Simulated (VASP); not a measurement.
# MnHg2Ir (P6/mmm) in VASP: reference runs

Aim: a first look at MnHg2Ir with PBE, on the cell as given.

Everything below comes from runs of VASP 6.6.1. Logs are shortened: lines on timing, memory, paths and dates and some standing lists are left out, and cuts for length are marked.

### 1 The crystal as given

Symmetry: P6/mmm, No. 191, hexagonal system. The conventional cell has a = 3.417 Å, b = 3.417 Å, c = 7.749 Å, α = 90.00°, β = 90.00°, γ = 120.00°. Around Mn (site symmetry 6/mmm) lie 2 Hg at 1.95 Å. Around Hg (site symmetry 6mm) lie 1 Ir at 1.92 Å and 1 Mn at 1.95 Å. Ir (site symmetry 6/mmm) is surrounded by 2 Hg at 1.92 Å.

The cell was built by a generator and needn't be a form met in nature.

### 2 Single point, PBE, collinear spin, ferromagnetic start

Input file INCAR:

```
ALGO     = Normal         # electronic algorithm
EDIFF    = 1E-7           # SCF threshold, eV
ENCUT    = 520            # plane-wave cutoff, eV
GGA      = PE             # functional
ISIF     = 2              # what is computed and relaxed
ISMEAR   = -1             # smearing method
ISPIN    = 2              # spin polarisation
LASPH    = True           # aspherical terms in the spheres
LCHARG   = False          # write CHGCAR
LMAXMIX  = 4              # l up to which the mixer works
LORBIT   = 11             # projections on sites
LREAL    = False          # projectors in reciprocal space
LWAVE    = False          # write WAVECAR
MAGMOM   = 4 0 0 0.6      # initial moments
NBANDS   = 35             # bands
NELM     = 150            # most SCF steps
PREC     = Accurate       # precision mode
SIGMA    = 0.05           # smearing width, eV
```

Input file KPOINTS:

```
k-points
0
Gamma
  9 9 4
```

Input file POSCAR:

```
MnHg2Ir
1.0
    3.4174051000      0.0000000000      0.0000000000
   -1.7087025500      2.9595596300      0.0000000000
    0.0000000000      0.0000000000      7.7490903000
Mn Hg Ir
1 2 1
Direct
    0.0000000000      0.0000000000      0.5000000000
    0.0000000000      0.0000000000      0.2483074000
    0.0000000000      0.0000000000      0.7516926000
    0.0000000000      0.0000000000      0.0000000000
```

Potentials or basis: VASP PAW PBE potentials, release 64 (Mn_pv, Hg, Ir).

Launch:

```bash
$ cat potpaw_PBE.64/Mn_pv/POTCAR potpaw_PBE.64/Hg/POTCAR potpaw_PBE.64/Ir/POTCAR > POTCAR
$ mpirun -np 1 vasp_std > vasp.out
```

OUTCAR:

```text
EDIFF = 1E-7
   ENCUT = 520
   GGA = PE
   ISIF = 2
   ISMEAR = -1
   ISPIN = 2
   LASPH = True
   LORBIT = 11
   LREAL = False
   NELM = 150
   PREC = Accurate

 ion  position               nearest neighbor table
   1  0.000  0.000  0.500-   2 1.95   3 1.95
   2  0.000  0.000  0.248-   4 1.92   1 1.95   3 3.85
   3  0.000  0.000  0.752-   4 1.92   1 1.95   2 3.85
   4  0.000  0.000  0.000-   2 1.92   3 1.92

  LATTYP: Found a hexagonal cell.
 ALAT       =     3.4174051000
 C/A-ratio  =     2.2675363538

  Lattice vectors:

 A1 = (   3.4174051000,   0.0000000000,   0.0000000000)
 A2 = (  -1.7087025500,   2.9595596300,   0.0000000000)
 A3 = (   0.0000000000,   0.0000000000,   7.7490903000)

Analysis of symmetry for initial positions (statically):
=====================================================================
 Subroutine PRICEL returns:
 Original cell was already a primitive cell.

 Routine SETGRP: Setting up the symmetry group for a
 hexagonal supercell.

 Subroutine GETGRP returns: Found 24 space group operations
 (whereof 24 operations were pure point group operations)
 out of a pool of 24 trial point group operations.

The static configuration has the point symmetry D_6h.

Analysis of symmetry for dynamics (positions and initial velocities):
=====================================================================
 Subroutine PRICEL returns:
 Original cell was already a primitive cell.

 Routine SETGRP: Setting up the symmetry group for a
 hexagonal supercell.

 Subroutine GETGRP returns: Found 24 space group operations
 (whereof 24 operations were pure point group operations)
 out of a pool of 24 trial point group operations.

The dynamic configuration has the point symmetry D_6h.

Analysis of structural, dynamic, and magnetic symmetry:
=====================================================================
 Subroutine PRICEL returns:
 Original cell was already a primitive cell.

 Routine SETGRP: Setting up the symmetry group for a
 hexagonal supercell.

 Subroutine GETGRP returns: Found 24 space group operations
 (whereof 24 operations were pure point group operations)
 out of a pool of 24 trial point group operations.

The overall configuration has the point symmetry D_6h.

 Subroutine INISYM returns: Found 24 space group operations
 (whereof 24 operations are pure point group operations),
 and found     1 'primitive' translations

----------------------------------------------------------------------------------------

                                     Primitive cell

  volume of cell :      78.3744

  direct lattice vectors                    reciprocal lattice vectors
     3.417405100  0.000000000  0.000000000     0.292619684  0.168944053  0.000000000
    -1.708702550  2.959559630  0.000000000     0.000000000  0.337888107  0.000000000
     0.000000000  0.000000000  7.749090300     0.000000000  0.000000000  0.129047406

  length of vectors
     3.417405100  3.417405099  7.749090300     0.337888107  0.337888107  0.129047406

  position of ions in fractional coordinates (direct lattice)
     0.000000000  0.000000000  0.500000000
     0.000000000  0.000000000  0.248307400
     0.000000000  0.000000000  0.751692600
     0.000000000  0.000000000  0.000000000

  ion indices of the primitive-cell ions
   primitive index   ion index
                 1           1
                 2           2
                 3           3
                 4           4

----------------------------------------------------------------------------------------

 KPOINTS: k-points

Automatic generation of k-mesh.
 Grid dimensions read from file:
 generate k-points for:    9    9    4

 Generating k-lattice:

  Cartesian coordinates                     Fractional coordinates (reciprocal lattice)
     0.032513298  0.018771561  0.000000000     0.111111111  0.000000000  0.000000000
     0.000000000  0.037543123  0.000000000     0.000000000  0.111111111  0.000000000
     0.000000000  0.000000000  0.032261851     0.000000000  0.000000000  0.250000000

  Length of vectors
     0.037543123  0.037543123  0.032261851

  Shift w.r.t. Gamma in fractional coordinates (k-lattice)
     0.000000000  0.000000000  0.000000000

 Subroutine IBZKPT returns following result:
 ===========================================

 Found     36 irreducible k-points:

 Following reciprocal coordinates:
            Coordinates               Weight
  0.000000  0.000000  0.000000      1.000000
  0.111111  0.000000  0.000000      6.000000
  0.222222  0.000000  0.000000      6.000000
  0.333333  0.000000  0.000000      6.000000
  0.444444  0.000000  0.000000      6.000000
  0.111111  0.111111  0.000000      6.000000
[... 16 lines left out ...]
  0.333333  0.222222  0.250000     24.000000
  0.333333  0.333333  0.250000      4.000000
 [... further k-points ...]
   k-points           NKPTS =     36   k-points in BZ     NKDIM =     36   number of bands    NBANDS=     35
   number of dos      NEDOS =    301   number of ions     NIONS =      4
   total plane-waves  NPLWV =  47040
   dimension x,y,z NGX =    28 NGY =   28 NGZ =   60
   dimension x,y,z NGXF=    56 NGYF=   56 NGZF=  120
   ions per type =               1   2   1
   NGX,Y,Z   is equivalent  to a cutoff of  13.62, 13.62, 12.87 a.u.
   NGXF,Y,Z  is equivalent  to a cutoff of  27.24, 27.24, 25.74 a.u.
 SYSTEM =  unknown system
   PREC   = accura    normal or accurate (medium, high low for compatibility)
   ISTART =      0    job   : 0-new  1-cont  2-samecut
   ICHARG =      2    charge: 1-file 2-atom 10-const
   ISPIN  =      2    spin polarized calculation?
   LNONCOLLINEAR =      F non collinear calculations
   LSORBIT =      F    spin-orbit coupling
   LASPH  =      T    aspherical Exc in radial PAW
   ENCUT  =  520.0 eV  38.22 Ry    6.18 a.u.   6.35  6.35 14.41*2*pi/ulx,y,z
   NELM   =    150;   NELMIN=  2; NELMDL= -5     # of ELM steps
   EDIFF  = 0.1E-06   stopping-criterion for ELM
   LREAL  =      F    real-space projection
   EDIFFG = 0.1E-05   stopping-criterion for IOM
   NSW    =      0    number of steps for IOM
   IBRION =     -1    ionic relax: 0-MD 1-quasi-New 2-CG
   NFREE  =      0    steps in history (QN), initial steepest desc. (CG)
   ISIF   =      2    stress and relaxation
   ISYM   =      2    0-nonsym 1-usesym 2-fastsym
   POTIM  = 0.5000    time-step for ionic-motion
   TEBEG  =    0.0;   TEEND  =   0.0 temperature during run
   PSTRESS=    0.0 pullay stress
   NELECT =      46.0000    total number of electrons
   NUPDOWN=      -1.0000    fix difference up-down
   EMIN   =  10.00;   EMAX   =-10.00  energy-range for DOS
   EFERMI =   0.00;   METHOD = LEGACY
   ISMEAR =    -1;   SIGMA  =   0.05  broadening in eV -4-tet -1-fermi 0-gaus
   EFERMI_NEDOS =   21; number of points for ismear=-14 and -15
   IALGO  =     38    algorithm
   IMIX   =      4    mixing-type and parameters
     AMIX     =   0.40;   BMIX     =  1.00
     AMIX_MAG =   1.60;   BMIX_MAG =  1.00
  volume/ion in A,a.u.               =      19.59       132.22
  Fermi-wavevector in a.u.,A,eV,Ry     =   1.370680  2.590209 25.562124  1.878763
  Thomas-Fermi vector in A             =   2.496444
   LORBIT       =     11    0 simple, 1 ext, 2 COOP (PROOUT), +10 PAW based schemes
   GGA     = PE    functional components
   LHFCALC =     F    Hartree Fock is set to
   AEXX    =    0.0000 exact exchange contribution
   IVDW    =     0    specifies the selected vdW correction
   LEPSILON=     F    determine dielectric tensor
   LRPA    =     F    only Hartree local field effects (RPA)
 spin polarized calculation
  energy-cutoff  :      520.00
  volume of cell :       78.37
 maximum number of plane-waves:      2128
 NGX is ok and might be reduce to    28
   NGX = 13   NGY = 13   NGZ = 29

 number of electron      46.0000001 magnetization       1.0518612

 number of electron      46.0000002 magnetization      -2.9732668

 Free energy of the ion-electron system (eV)
  ---------------------------------------------------
  ext. energy  EPLUGINS =         0.00000000
  ---------------------------------------------------
  free energy    TOTEN  =         6.62106909 eV

  energy without entropy =        6.64996602  energy(sigma->0) =        6.63551756

 E-fermi :   4.7842     XC(G=0): -11.2583

 val. band max:        4.7829310287   @ k =   0.3333   0.2222   0.2500
 cond. band min:       4.7845219214   @ k =   0.2222   0.1111   0.2500
 fundamental gap:      0.0015908927
 Fermi energy:         4.7842024107

 spin component 1

 k-point     1 :       0.0000    0.0000    0.0000
  band No.  band energies     occupation
      1     -42.6017      1.00000
      2     -41.3821      1.00000
      3     -41.3821      1.00000
      4      -8.3903      1.00000
      5      -5.8891      1.00000
      6      -5.8891      1.00000
[... 27 lines left out ...]
     34      19.1416      0.00000
     35      19.1416      0.00000
[... 843 lines left out ...]
      5      -6.1385      1.00000
      6      -6.1385      1.00000
[... 27 lines left out ...]
     34      13.8879      0.00000
     35      13.8879      0.00000

 [... further k-points ...]

 spin component 2

 k-point     1 :       0.0000    0.0000    0.0000
  band No.  band energies     occupation
      1     -45.1269      1.00000
      2     -44.7063      1.00000
      3     -44.7063      1.00000
      4      -8.5186      1.00000
      5      -6.0165      1.00000
      6      -6.0165      1.00000
[... 27 lines left out ...]
     34      18.9616      0.00000
     35      18.9616      0.00000
[... 843 lines left out ...]
      5      -6.2344      1.00000
      6      -6.2344      1.00000
[... 27 lines left out ...]
     34      13.7449      0.00000
     35      13.7449      0.00000

 [... further k-points ...]
[... 5 lines left out ...]
  --------------------------------------------------------------------------------------
  -------------------------------------------------------------------------------------
  Total       -2.0420081     -2.0420081    168.1438644      0.0000000      0.0000000      0.0000000
  in kB      -41.7439707    -41.7439706   3437.2991224      0.0000000      0.0000000      0.0000000
  external PRESSURE =    1117.9370604 kB  Pullay stress =       0.0000000 kB

 VOLUME and BASIS-vectors are now :
 -----------------------------------------------------------------------------
  energy-cutoff  :      520.00
  volume of cell :       78.37
      direct lattice vectors                 reciprocal lattice vectors
     3.417405100  0.000000000  0.000000000     0.292619684  0.168944053  0.000000000
    -1.708702550  2.959559630  0.000000000     0.000000000  0.337888107  0.000000000
     0.000000000  0.000000000  7.749090300     0.000000000  0.000000000  0.129047406

 POSITION                                       TOTAL-FORCE (eV/Angst)
 -----------------------------------------------------------------------------------
      0.00000      0.00000      3.87455         0.000000      0.000000      0.000000
      0.00000      0.00000      1.92416         0.000000      0.000000     13.818256
      0.00000      0.00000      5.82493        -0.000000     -0.000000    -13.818256
      0.00000      0.00000      0.00000         0.000000      0.000000      0.000000
 -----------------------------------------------------------------------------------
    total drift:                               -0.000000     -0.000000      0.000000

  FREE ENERGIE OF THE ION-ELECTRON SYSTEM (eV)
  ---------------------------------------------------
  free  energy   TOTEN  =         6.6210690921 eV

  energy  without entropy=        6.6499660189  energy(sigma->0) =        6.63551756

 total charge

# of ion       s       p       d       tot
------------------------------------------
    1        0.434   6.345   5.437  12.216
    2        1.193   0.686   9.442  11.321
    3        1.193   0.686   9.442  11.321
    4        0.768   0.601   7.927   9.296
--------------------------------------------------
tot          3.588   8.318  32.249  44.155

 magnetization (x)

# of ion       s       p       d       tot
------------------------------------------
    1       -0.023  -0.016  -2.881  -2.920
    2        0.008   0.007  -0.060  -0.046
    3        0.008   0.007  -0.060  -0.046
    4       -0.003  -0.001   0.116   0.112
--------------------------------------------------
tot         -0.011  -0.004  -2.885  -2.900
```

Wall time 4.6 min (1 thread of Intel Xeon Platinum 8488C (Sapphire Rapids), shared host); peak memory 0.34 GiB.

Results:

```
Free energy                                           : 6.6211 eV
Pressure                                              : 111.8 GPa
Largest force                                         : 13.818 eV/Å
Band gap on the k mesh                                : none (metal or under the smearing width)
Net moment                                            : -2.97 μB per cell
Site moments                                          : Mn -2.92; Hg -0.05; Ir +0.11 μB
Valence electrons inside the program's atomic spheres : Mn 12.22; Hg 11.32; Ir 9.30
```

Forces in eV/Å, atoms in the order of the input:
```
Mn    0.000   0.000   0.000
Hg    0.000   0.000  13.818
Hg    0.000   0.000 -13.818
Ir    0.000   0.000   0.000
```

Stress tensor (GPa, compression positive):
```
 -4.17   0.00   0.00
  0.00  -4.17   0.00
  0.00   0.00 343.73
```

Levels at points of the mesh, in eV from the Fermi level:
Spin up:
| k point | band 18 | band 19 | band 20 | band 21 | band 22 | band 23 | band 24 | band 25 | band 26 | band 27 |
| --- | --- | --- | --- | --- | --- | --- | --- | --- | --- | --- |
| (0.00, 0.00, 0.00) | -1.90 | -1.90 | -1.62 | -1.62 | -0.86 | 0.82 | 0.82 | 1.95 | 1.95 | 2.91 |
| (0.00, 0.00, 0.50) | -1.61 | -1.61 | -0.97 | -0.97 | 0.76 | 0.79 | 0.79 | 0.81 | 0.81 | 1.65 |
Spin down:
```csv
k point,band 20,band 21,band 22,band 23,band 24,band 25,band 26,band 27,band 28,band 29
"(0.00, 0.00, 0.00)",-2.17,-2.11,-2.11,-1.49,-1.49,0.48,0.48,2.83,8.99,8.99
"(0.00, 0.00, 0.50)",-1.67,-1.67,-1.53,-1.53,-0.97,-0.97,0.65,0.75,10.91,11.03
```

Caveat: the pressure on the cell as given is tens of GPa; forces of over 1 eV/Å show positions far from the minimum, so gaps and moduli don't describe the material at rest.
